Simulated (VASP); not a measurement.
These are PBE GGA, VASP's PBE PAW potentials (set 64) (plane waves; VASP 6.6.1) values and carry that method's errors.

VASP ran on this input.

**INCAR**
```
! general
SYSTEM =GaSb
PREC   =Accurate
ENCUT  =480   ! plane-wave cut-off (eV)
LREAL  =.FALSE.
LASPH  =.TRUE.

! electronic loop
EDIFF  =1E-7   ! SCF stop (eV)
NELM   =100   ! most electronic steps
ALGO   =Normal
LMAXMIX=4   ! l cut-off of mixed one-centre charges

! smearing
ISMEAR =1   ! Methfessel-Paxton
SIGMA  =0.1   ! width (eV)

! functional
GGA    =PE

! ions
IBRION =2   ! conjugate gradients
NSW    =40
ISIF   =3   ! ions, shape and volume
EDIFFG =-0.01   ! ionic stop
PSTRESS=150

! output
LWAVE  =.FALSE.
LCHARG =.FALSE.
```

### KPOINTS
```
Regular mesh
0
Gamma
 10 10 10
```

**POSCAR**
```
GaSb
1.0
  0.0000000000   3.1061202464   3.1061202464
  3.1061202464   0.0000000000   3.1061202464
  3.1061202464   3.1061202464   0.0000000000
Ga Sb
1 1
Cartesian
  0.0000000000   0.0000000000   0.0000000000
  1.5530601232   1.5530601232   1.5530601232
```

POTCAR, in this order: Ga_d Sb (PBE.64 set). Program: vasp_std.

Output of the run:

### OSZICAR
```
       N       E                     dE             d eps       ncg     rms          rms(c)
DAV:   1     0.762119622460E+02    0.76212E+02   -0.84593E+03  1238   0.158E+03
DAV:   2    -0.199805528817E+01   -0.78210E+02   -0.76150E+02  1365   0.298E+02
DAV:   3    -0.732279945636E+01   -0.53247E+01   -0.52923E+01  1507   0.704E+01
DAV:   4    -0.741671524943E+01   -0.93916E-01   -0.93868E-01  1439   0.103E+01
DAV:   5    -0.741930286109E+01   -0.25876E-02   -0.25876E-02  1607   0.147E+00    0.300E+00
DAV:   6    -0.738047407037E+01    0.38829E-01   -0.71474E-02  1718   0.463E+00    0.180E+00
DAV:   7    -0.736993611253E+01    0.10538E-01   -0.38768E-02  1407   0.184E+00    0.338E-01
DAV:   8    -0.737086488495E+01   -0.92877E-03   -0.46630E-03  1541   0.933E-01    0.682E-02
DAV:   9    -0.737134289880E+01   -0.47801E-03   -0.69711E-04  1368   0.235E-01    0.326E-02
DAV:  10    -0.737139596528E+01   -0.53066E-04   -0.63430E-05  1487   0.543E-02    0.991E-03
DAV:  11    -0.737141269044E+01   -0.16725E-04   -0.28575E-05  1307   0.472E-02    0.363E-03
DAV:  12    -0.737141381509E+01   -0.11246E-05   -0.16962E-06  1452   0.102E-02    0.874E-04
DAV:  13    -0.737141364586E+01    0.16923E-06   -0.65356E-08   964   0.213E-03    0.149E-04
DAV:  14    -0.737141369868E+01   -0.52819E-07   -0.24196E-08   861   0.123E-03
   1 F= -.17600881E+01 E0= -.17601456E+01  d E =-.176009E+01
       N       E                     dE             d eps       ncg     rms          rms(c)
DAV:   1    -0.469806285960E+02   -0.39609E+02   -0.33627E+02  1567   0.235E+02    0.548E+01
DAV:   2    -0.226269128846E+02    0.24354E+02   -0.53754E+02  1242   0.851E+02    0.121E+01
DAV:   3    -0.794120892607E+01    0.14686E+02   -0.47455E+01  1437   0.876E+01    0.733E+00
DAV:   4    -0.559660233325E+01    0.23446E+01   -0.19347E+01  1542   0.781E+01    0.405E+00
DAV:   5    -0.501255019916E+01    0.58405E+00   -0.27879E+00  1552   0.545E+01    0.248E+00
DAV:   6    -0.500575949872E+01    0.67907E-02   -0.21620E-01  1626   0.489E+00    0.722E-01
DAV:   7    -0.499782965970E+01    0.79298E-02   -0.85122E-03  1678   0.243E+00    0.232E-01
DAV:   8    -0.499276880378E+01    0.50609E-02   -0.30517E-02  1592   0.463E+00    0.547E-02
DAV:   9    -0.499280376444E+01   -0.34961E-04   -0.21887E-03  1292   0.710E-01    0.353E-02
DAV:  10    -0.499274983059E+01    0.53934E-04   -0.17671E-04  1547   0.289E-01    0.109E-02
DAV:  11    -0.499274704806E+01    0.27825E-05   -0.31794E-05  1868   0.109E-01    0.335E-03
DAV:  12    -0.499274736404E+01   -0.31598E-06   -0.35372E-06  1424   0.216E-02    0.415E-03
DAV:  13    -0.499274720299E+01    0.16106E-06   -0.19422E-07  1245   0.668E-03    0.186E-03
DAV:  14    -0.499274710543E+01    0.97555E-07   -0.39129E-08   641   0.453E-03
   2 F= -.13555847E+01 E0= -.13555229E+01  d E =0.404503E+00
       N       E                     dE             d eps       ncg     rms          rms(c)
DAV:   1    -0.151811026221E+02   -0.10188E+02   -0.14008E+02  1587   0.326E+02    0.156E+01
DAV:   2    -0.902335014688E+01    0.61578E+01   -0.91651E+00  1477   0.549E+01    0.792E+00
DAV:   3    -0.715950819682E+01    0.18638E+01   -0.35942E+00  1632   0.360E+01    0.102E+00
DAV:   4    -0.700427057493E+01    0.15524E+00   -0.58461E-01  1437   0.160E+01    0.633E-01
DAV:   5    -0.699191377555E+01    0.12357E-01   -0.56815E-02  1477   0.507E+00    0.208E-01
DAV:   6    -0.698889364415E+01    0.30201E-02   -0.13214E-02  1447   0.221E+00    0.330E-02
DAV:   7    -0.698892439794E+01   -0.30754E-04   -0.22404E-03  1542   0.962E-01    0.401E-02
DAV:   8    -0.698886079083E+01    0.63607E-04   -0.62242E-04  1447   0.496E-01    0.311E-03
DAV:   9    -0.698886256009E+01   -0.17693E-05   -0.19713E-05  1398   0.542E-02    0.238E-03
DAV:  10    -0.698886310392E+01   -0.54383E-06   -0.16339E-06  1489   0.131E-02    0.251E-03
DAV:  11    -0.698886310611E+01   -0.21873E-08   -0.20973E-07   933   0.856E-03
   3 F= -.23628585E+01 E0= -.23628646E+01  d E =-.602770E+00
       N       E                     dE             d eps       ncg     rms          rms(c)
DAV:   1    -0.696350353861E+01    0.25360E-01   -0.13264E-01  1627   0.718E+00    0.580E-01
DAV:   2    -0.695559928626E+01    0.79043E-02   -0.15660E-02  1562   0.294E+00    0.263E-01
DAV:   3    -0.695371009568E+01    0.18892E-02   -0.20013E-03  1637   0.882E-01    0.633E-02
DAV:   4    -0.695349384361E+01    0.21625E-03   -0.25415E-04  1453   0.245E-01    0.185E-02
DAV:   5    -0.695348318174E+01    0.10662E-04   -0.13264E-05  1678   0.483E-02    0.544E-03
DAV:   6    -0.695348264883E+01    0.53291E-06   -0.20063E-06  1452   0.279E-02    0.166E-03
DAV:   7    -0.695348258320E+01    0.65625E-07   -0.24466E-07  1098   0.733E-03
   4 F= -.23645705E+01 E0= -.23645766E+01  d E =-.604482E+00
       N       E                     dE             d eps       ncg     rms          rms(c)
DAV:   1    -0.693714017388E+01    0.16342E-01   -0.35502E-02  1622   0.374E+00    0.300E-01
DAV:   2    -0.693503171109E+01    0.21085E-02   -0.41389E-03  1552   0.151E+00    0.136E-01
DAV:   3    -0.693452660790E+01    0.50510E-03   -0.54381E-04  1632   0.463E-01    0.324E-02
DAV:   4    -0.693447017616E+01    0.56432E-04   -0.68862E-05  1474   0.129E-01    0.951E-03
DAV:   5    -0.693446771343E+01    0.24627E-05   -0.35531E-06  1667   0.252E-02    0.288E-03
DAV:   6    -0.693446761730E+01    0.96124E-07   -0.58603E-07  1372   0.153E-02
   5 F= -.23646227E+01 E0= -.23646287E+01  d E =-.604535E+00
       N       E                     dE             d eps       ncg     rms          rms(c)
DAV:   1    -0.695667949404E+01   -0.22212E-01   -0.37202E-02  1617   0.386E+00    0.305E-01
DAV:   2    -0.695448997549E+01    0.21895E-02   -0.42065E-03  1552   0.149E+00    0.140E-01
DAV:   3    -0.695395102431E+01    0.53895E-03   -0.59528E-04  1637   0.487E-01    0.321E-02
DAV:   4    -0.695388848673E+01    0.62538E-04   -0.73174E-05  1484   0.137E-01    0.964E-03
DAV:   5    -0.695388452343E+01    0.39633E-05   -0.38230E-06  1619   0.266E-02    0.305E-03
DAV:   6    -0.695388412435E+01    0.39908E-06   -0.72125E-07  1378   0.171E-02    0.986E-04
DAV:   7    -0.695388416324E+01   -0.38894E-07   -0.91445E-08   721   0.541E-03
   6 F= -.23645631E+01 E0= -.23645691E+01  d E =0.596402E-04
       N       E                     dE             d eps       ncg     rms          rms(c)
DAV:   1    -0.694306278744E+01    0.10821E-01   -0.14010E-02  1627   0.235E+00    0.188E-01
DAV:   2    -0.694223356400E+01    0.82922E-03   -0.16216E-03  1552   0.938E-01    0.855E-02
DAV:   3    -0.694203514241E+01    0.19842E-03   -0.21633E-04  1637   0.292E-01    0.202E-02
DAV:   4    -0.694201353048E+01    0.21612E-04   -0.27128E-05  1474   0.815E-02    0.597E-03
DAV:   5    -0.694201271605E+01    0.81443E-06   -0.14034E-06  1659   0.159E-02    0.182E-03
DAV:   6    -0.694201270615E+01    0.98980E-08   -0.23354E-07  1043   0.973E-03
   7 F= -.23646704E+01 E0= -.23646764E+01  d E =-.477379E-04
```

**OUTCAR**
```
------------------------ aborting loop because EDIFF is reached ----------------------------------------
  FORCE on cell =-STRESS in cart. coord.  units (eV):
  Direction    XX          YY          ZZ          XY          YZ          ZX
  --------------------------------------------------------------------------------------
  Total        4.5861469      4.5861469      4.5861469     -0.0000000      0.0000000     -0.0000000
  in kB      150.2885296    150.2885296    150.2885296     -0.0000000      0.0000000     -0.0000000
  external PRESSURE =       0.2885296 kB  Pullay stress =     150.0000000 kB
  volume of cell :       48.89
      direct lattice vectors                 reciprocal lattice vectors
    -0.000000000  2.902246114  2.902246114    -0.172280358  0.172280358  0.172280358
     2.902246114 -0.000000000  2.902246114     0.172280358 -0.172280358  0.172280358
     2.902246114  2.902246114  0.000000000     0.172280358  0.172280358 -0.172280358
  FREE ENERGIE OF THE ION-ELECTRON SYSTEM (eV)
  ---------------------------------------------------
  free  energy   TOTEN  =        -6.9420127061 eV

  energy  without entropy=       -6.9420306969  energy(sigma->0) =       -6.94201870
  enthalpy is  TOTEN    =        -2.3646704434 eV   P V=        4.5773422627

 reached required accuracy - stopping structural energy minimisation
```
(Selected blocks of OUTCAR.)

### CONTCAR
```
GaSb
   1.00000000000000
    -0.0000000000000000    2.9022461136320525    2.9022461136320525
     2.9022461136320525   -0.0000000000000000    2.9022461136320525
     2.9022461136320525    2.9022461136320525    0.0000000000000000
  Ga              Sb
     1     1
Direct
     0.0000000000000000    0.0000000000000000    0.0000000000000000
     0.2500000000000000    0.2500000000000000    0.2500000000000000
```

Energy and stress use the plane-wave basis of the starting cell.

The compound is GaSb in the zinc blende structure. This run relaxes it under an external pressure of 15 GPa, where zinc blende is no longer the stable phase: real GaSb has by then turned into a denser, metallic structure. Symmetry was kept, so distortions that lower it aren't found.
